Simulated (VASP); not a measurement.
Output of a VASP run:

### OSZICAR
```
       N       E                     dE             d eps       ncg     rms          rms(c)
DAV:   1     0.420682721747E+03    0.42068E+03   -0.15843E+04  3840   0.163E+03
DAV:   2     0.219195494603E+02   -0.39876E+03   -0.38879E+03  3840   0.410E+02
DAV:   3    -0.295934484402E+02   -0.51513E+02   -0.48805E+02  4632   0.184E+02
DAV:   4    -0.323139775527E+02   -0.27205E+01   -0.26644E+01  5920   0.489E+01
DAV:   5    -0.323679158134E+02   -0.53938E-01   -0.53817E-01  5944   0.714E+00    0.182E+01
DAV:   6    -0.309025306251E+02    0.14654E+01   -0.74316E+01  4720   0.170E+02    0.119E+01
DAV:   7    -0.274883922532E+02    0.34141E+01   -0.16536E+01  4592   0.102E+02    0.301E+00
DAV:   8    -0.275231247055E+02   -0.34732E-01   -0.26006E+00  5416   0.400E+01    0.142E+00
DAV:   9    -0.275628846906E+02   -0.39760E-01   -0.73450E-01  5360   0.179E+01    0.171E+00
DAV:  10    -0.275085839733E+02    0.54301E-01   -0.17778E-01  4952   0.915E+00    0.476E-01
DAV:  11    -0.275062122038E+02    0.23718E-02   -0.27103E-02  5928   0.229E+00    0.144E-01
DAV:  12    -0.275062633940E+02   -0.51190E-04   -0.45702E-03  5960   0.147E+00    0.802E-02
DAV:  13    -0.275063064420E+02   -0.43048E-04   -0.97085E-04  4760   0.796E-01    0.594E-02
DAV:  14    -0.275062540085E+02    0.52434E-04   -0.13364E-04  5512   0.260E-01    0.390E-02
DAV:  15    -0.275062286907E+02    0.25318E-04   -0.10417E-04  5448   0.229E-01    0.128E-02
DAV:  16    -0.275062289172E+02   -0.22645E-06   -0.57727E-05  6024   0.114E-01    0.899E-03
DAV:  17    -0.275062280243E+02    0.89284E-06   -0.12322E-05  5272   0.691E-02    0.150E-03
DAV:  18    -0.275062281378E+02   -0.11349E-06   -0.13288E-06  2712   0.116E-02
   1 F= -.27506228E+02 E0= -.27472447E+02  d E =-.675620E-01  mag=     0.0000    -0.0000     0.0000
```

### OUTCAR
```
------------------------ aborting loop because EDIFF is reached ----------------------------------------
  FORCE on cell =-STRESS in cart. coord.  units (eV):
  Direction    XX          YY          ZZ          XY          YZ          ZX
  --------------------------------------------------------------------------------------
  Total        0.3006941      0.3006941      0.2907834      0.0000000      0.0000000      0.0000000
  in kB        5.9269388      5.9269388      5.7315891      0.0000000      0.0000000      0.0000000
  external PRESSURE =       5.8618222 kB  Pullay stress =       0.0000000 kB
  volume of cell :       81.28
      direct lattice vectors                 reciprocal lattice vectors
     3.736589000  0.000000000  0.000000000     0.267623761  0.000000000  0.000000000
     0.000000000  3.736589000  0.000000000     0.000000000  0.267623761  0.000000000
     0.000000000  0.000000000  5.821762000     0.000000000  0.000000000  0.171769303
 POSITION                                       TOTAL-FORCE (eV/Angst)
 -----------------------------------------------------------------------------------
      1.86829      1.86829      0.00000        -0.000000     -0.000000     -0.000000
      0.00000      0.00000      0.00000        -0.000000      0.000000     -0.000000
      1.86829      0.00000      1.74630         0.000000      0.000000      0.020731
      0.00000      1.86829      4.07547        -0.000000      0.000000     -0.020731
      1.86829      0.00000      4.15097        -0.000000      0.000000     -0.223397
      0.00000      1.86829      1.67079        -0.000000     -0.000000      0.223397
 -----------------------------------------------------------------------------------
    total drift:                                0.000000     -0.000000      0.000000
  FREE ENERGIE OF THE ION-ELECTRON SYSTEM (eV)
  ---------------------------------------------------
  free  energy   TOTEN  =       -27.5062281378 eV

  energy  without entropy=      -27.4386661764  energy(sigma->0) =      -27.47244716

 total charge

# of ion       s       p       d       tot
------------------------------------------
    1        0.426   0.461   9.193  10.080
    2        0.426   0.461   9.193  10.080
    3        0.413   0.370   9.217  10.000
    4        0.413   0.370   9.217  10.000
    5        1.237   1.453   0.070   2.760
    6        1.237   1.453   0.070   2.760
--------------------------------------------------
tot          4.152   4.567  36.961  45.681

 magnetization (x)

# of ion       s       p       d       tot
------------------------------------------
    1        0.000   0.000   0.000   0.000
    2        0.000   0.000   0.000   0.000
    3        0.000   0.000   0.000   0.000
    4        0.000   0.000   0.000   0.000
    5        0.000   0.000  -0.000   0.000
    6        0.000   0.000  -0.000   0.000
--------------------------------------------------
tot          0.000   0.000  -0.000   0.000

 magnetization (y)

# of ion       s       p       d       tot
------------------------------------------
    1        0.000   0.000   0.000   0.000
    2        0.000   0.000   0.000   0.000
    3       -0.000   0.000   0.000   0.000
    4       -0.000   0.000   0.000   0.000
    5        0.000   0.000   0.000   0.000
    6       -0.000  -0.000   0.000  -0.000
--------------------------------------------------
tot          0.000   0.000   0.000   0.000

 magnetization (z)

# of ion       s       p       d       tot
...
```
(Selected blocks of OUTCAR.)

File POSCAR:
```
Cu2As
1
    3.7365890000     0.0000000000     0.0000000000
    0.0000000000     3.7365890000     0.0000000000
    0.0000000000     0.0000000000     5.8217620000
Cu As
4 2
Direct
  0.5000000000   0.5000000000   0.0000000000
  0.0000000000   0.0000000000   0.0000000000
  0.5000000000   0.0000000000   0.2999600000
  0.0000000000   0.5000000000   0.7000400000
  0.5000000000   0.0000000000   0.7130100000
  0.0000000000   0.5000000000   0.2869900000
```

Question: Write an INCAR and KPOINTS that could have produced this output.

Answer: Several could match; the one computed here: the input of the run itself, PBEsol GGA with spin-orbit coupling, plane waves, VASP's PBE PAW potentials (set 64).

### INCAR
```
SYSTEM = Cu2As
PREC = Accurate; ENCUT = 300; LREAL = .FALSE.
LASPH = .TRUE.
EDIFF = 1E-6; NELM = 100; ALGO = Normal
LMAXMIX = 4
ISMEAR = -1; SIGMA = 0.1
GGA = PS; GGA_COMPAT = .FALSE.
MAGMOM = 18*0.0; LSORBIT = .TRUE.; LNONCOLLINEAR = .TRUE.
ISIF = 2
LWAVE = .FALSE.; LCHARG = .FALSE.; LORBIT = 11
```

KPOINTS:
```
Automatic mesh
0
Gamma
7 7 5
0 0 0
```

POTCAR, in this order: Cu As (PBE.64 set). Program: vasp_ncl.

At this cut-off the stress carries a Pulay error, which pulls relaxed volumes low.

The structure comes from a computed database's Cu2As entry (P4/nmm); how it stands against other phases isn't given here. The cell was not relaxed at this level. The run is one of a series of settings (GGA_COMPAT = .FALSE., LNONCOLLINEAR = .TRUE., LSORBIT = .TRUE., MAGMOM = 0.0 0.0 0.0 0.0 0.0 0.0 0.0 0.0 0.0 0.0 0.0 0.0 0.0 0.0 0.0 0.0 0.0 0.0, program vasp_ncl against the base run), some of them coarse on purpose.
